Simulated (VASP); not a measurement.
Consider the following.

```xyz
3
Lattice="1.5379 -2.7109 0.0000 1.5379 2.7109 0.0000 0.0000 0.0000 3.4288" Properties=species:S:1:pos:R:3 pbc="T T T"
Hf     0.0000     0.0000     0.0000
B      1.5379     0.9036     1.7144
B      1.6343    -0.9036     1.7144
```

Level of theory: PBE GGA, VASP's PBE PAW potentials (set 64) (plane waves; VASP). Numerical set-up: 520 eV cut-off, 10×10×8 Γ-centred mesh, first-order Methfessel-Paxton smearing of 0.10 eV, potentials Hf_pv B.

Give the force on each atom (eV/Å).

| atom | Fx | Fy | Fz |
|---|---|---|---|
| Hf1 | 0.762 | 0.047 | 0.000 |
| B2 | 1.083 | -0.177 | 0.000 |
| B3 | -1.845 | 0.130 | 0.000 |

Give the stress tensor in GPa (positive for a compressed cell).

```
18.56  -0.04   0.00
-0.04   7.25   0.00
 0.00   0.00  12.50
```
The pressure is its mean diagonal, 12.77 GPa.

The compound is HfB2 in the AlB2 type structure. The cell was not relaxed at this level, atoms are displaced from their ideal sites.
